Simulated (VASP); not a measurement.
Computed with PBE GGA, VASP's PBE PAW potentials (set 64) (plane waves; VASP 6.6.1).

Input for VASP

### KPOINTS
```
k-points along high-symmetry lines
15
Line-mode
Reciprocal
  0.000000   0.000000   0.000000 ! GAMMA
  0.500000   0.000000   0.500000 ! X

  0.500000   0.000000   0.500000 ! X
  0.625000   0.250000   0.625000 ! U

  0.375000   0.375000   0.750000 ! K
  0.000000   0.000000   0.000000 ! GAMMA

  0.000000   0.000000   0.000000 ! GAMMA
  0.500000   0.500000   0.500000 ! L

  0.500000   0.500000   0.500000 ! L
  0.500000   0.250000   0.750000 ! W

  0.500000   0.250000   0.750000 ! W
  0.500000   0.000000   0.500000 ! X
```

File POSCAR:
```
Ge
1
    0.0000000000     2.8789157302     2.8789157302
    2.8789157302     0.0000000000     2.8789157302
    2.8789157302     2.8789157302     0.0000000000
Ge
2
Direct
  0.0000000000   0.0000000000   0.0000000000
  0.2500000000   0.2500000000   0.2500000000
```

INCAR:
```
ALGO  =  Normal   # blocked Davidson
LREAL  =  .FALSE.
PREC  =  Accurate
NELM  =  100   # most electronic steps
ICHARG  =  11
ISMEAR  =  0   # Gaussian
LWAVE  =  .FALSE.
GGA  =  PE
LMAXMIX  =  4
LCHARG  =  .FALSE.
ENCUT  =  350   # plane-wave cut-off (eV)
EDIFF  =  1E-6
SYSTEM  =  Ge
LASPH  =  .TRUE.   # aspherical one-centre terms
SIGMA  =  0.05   # width (eV)
```

POTCAR, in this order: Ge_d (PBE.64 set). Program: vasp_std. Read from the step before: CHGCAR.

Output of the run:

### OUTCAR
```
 ion  position               nearest neighbor table
   1  0.000  0.000  0.000-   2 2.49   2 2.49   2 2.49   2 2.49
   2  0.250  0.250  0.250-   1 2.49   1 2.49   1 2.49   1 2.49
  LATTYP: Found a face centered cubic cell.
 ALAT       =     5.7578314604
 Subroutine PRICEL returns:
 Original cell was already a primitive cell.
 Subroutine GETGRP returns: Found 48 space group operations
The static configuration has the point symmetry T_d .
 The point group associated with its full space group is O_h .
The dynamic configuration has the point symmetry T_d .
 Subroutine INISYM returns: Found 48 space group operations
   k-points           NKPTS =     90   k-points in BZ     NKDIM =     90   number of bands    NBANDS=     18
   number of dos      NEDOS =    301   number of ions     NIONS =      2
   total plane-waves  NPLWV =  21952
   dimension x,y,z NGX =    28 NGY =   28 NGZ =   28
   dimension x,y,z NGXF=    56 NGYF=   56 NGZF=   56
   ions per type =               2
   PREC   = accura    normal or accurate (medium, high low for compatibility)
   ISTART =      0    job   : 0-new  1-cont  2-samecut
   ICHARG =     11    charge: 1-file 2-atom 10-const
   ISPIN  =      1    spin polarized calculation?
   LNONCOLLINEAR =      F non collinear calculations
   LSORBIT =      F    spin-orbit coupling
   INIWAV =      1    electr: 0-lowe 1-rand  2-diag
   ENCUT  =  350.0 eV  25.72 Ry    5.07 a.u.   6.21  6.21  6.21*2*pi/ulx,y,z
   NELM   =    100;   NELMIN=  2; NELMDL= -5     # of ELM steps
   EDIFF  = 0.1E-05   stopping-criterion for ELM
   LREAL  =      F    real-space projection
   NLSPLINE    = F    spline interpolate recip. space projectors
   LMAXMIX     =    4 max onsite mixed and CHGCAR
   VOSKOWN=      0    Vosko Wilk Nusair interpolation
   EDIFFG = 0.1E-04   stopping-criterion for IOM
   NSW    =      0    number of steps for IOM
   NBLOCK =      1;   KBLOCK =      1    inner block; outer block
   IBRION =     -1    ionic relax: 0-MD 1-quasi-New 2-CG
   NFREE  =      0    steps in history (QN), initial steepest desc. (CG)
   ISIF   =      2    stress and relaxation
   ISYM   =      2    0-nonsym 1-usesym 2-fastsym
   TEIN   =    0.0    initial temperature
...
```

OSZICAR:
```
       N       E                     dE             d eps       ncg     rms          rms(c)
DAV:   1     0.145761889784E+03    0.14576E+03   -0.12791E+04  3332   0.342E+03
DAV:   2     0.108905063183E+02   -0.13487E+03   -0.13316E+03  3284   0.457E+02
DAV:   3    -0.674705039956E+01   -0.17638E+02   -0.17300E+02  3578   0.133E+02
DAV:   4    -0.728034901414E+01   -0.53330E+00   -0.52976E+00  3584   0.261E+01
DAV:   5    -0.728964118601E+01   -0.92922E-02   -0.92864E-02  3692   0.347E+00
DAV:   6    -0.728990595531E+01   -0.26477E-03   -0.26476E-03  3684   0.513E-01
DAV:   7    -0.728991812617E+01   -0.12171E-04   -0.12171E-04  3988   0.101E-01
DAV:   8    -0.728991852684E+01   -0.40068E-06   -0.40044E-06  3116   0.160E-02
   1 F= -.72899185E+01 E0= -.72878621E+01  d E =-.411295E-02
```

### OUTCAR
```
 val. band max:        4.4975253874   @ k =   0.0000   0.0000   0.0000

 cond. band min:       4.5273732201   @ k =   0.5000   0.5000   0.5000



 k-point     1 :       0.0000    0.0000    0.0000
  band No.  band energies     occupation
      1     -20.2309      2.00000
      2     -20.2309      2.00000
      3     -20.2309      2.00000
      4     -20.1989      2.00000
      5     -20.1989      2.00000
      6     -20.0152      2.00000
      7     -20.0152      2.00000
      8     -20.0152      2.00000
      9     -20.0058      2.00000
     10     -20.0058      2.00000
     11      -7.8848      2.00000
     12       4.0614      2.00000
     13       4.4975      1.25036
     14       4.4975      1.25012
     15       4.4975      1.25012
     16       7.0265      0.00000
     17       7.0265      0.00000
     18       7.0265      0.00000

 k-point     2 :       0.0357    0.0000    0.0357
  band No.  band energies     occupation
      1     -20.2319      2.00000
      2     -20.2314      2.00000
      3     -20.2314      2.00000
      4     -20.1982      2.00000
      5     -20.1968      2.00000
      6     -20.0202      2.00000
      7     -20.0145      2.00000
      8     -20.0145      2.00000
      9     -20.0063      2.00000
     10     -20.0021      2.00000
     11      -7.8650      2.00000
     12       3.5858      2.00000
     13       4.4033      1.99715
     14       4.4033      1.99715
     15       4.9666      0.00000
     16       6.9602      0.00000
     17       7.1461      0.00000
     18       7.1461      0.00000

 k-point     3 :       0.0714    0.0000    0.0714
  band No.  band energies     occupation
      1     -20.2340      2.00000
      2     -20.2327      2.00000
      3     -20.2327      2.00000
      4     -20.1963      2.00000
      5     -20.1912      2.00000
      6     -20.0292      2.00000
      7     -20.0126      2.00000
      8     -20.0126      2.00000
      9     -20.0081      2.00000
     10     -19.9973      2.00000
...
```

The density is held fixed in this step, so its total energy and stress have no physical meaning. The band edges printed in OUTCAR look like a small indirect gap, but there is none: bands 14 and 15 meet in the partly filled threefold level at Γ. PBE without spin–orbit coupling makes Ge gapless here, though real Ge is a semiconductor.

The compound is Ge in the diamond structure. It was relaxed first, which changed the volume by +5 %.
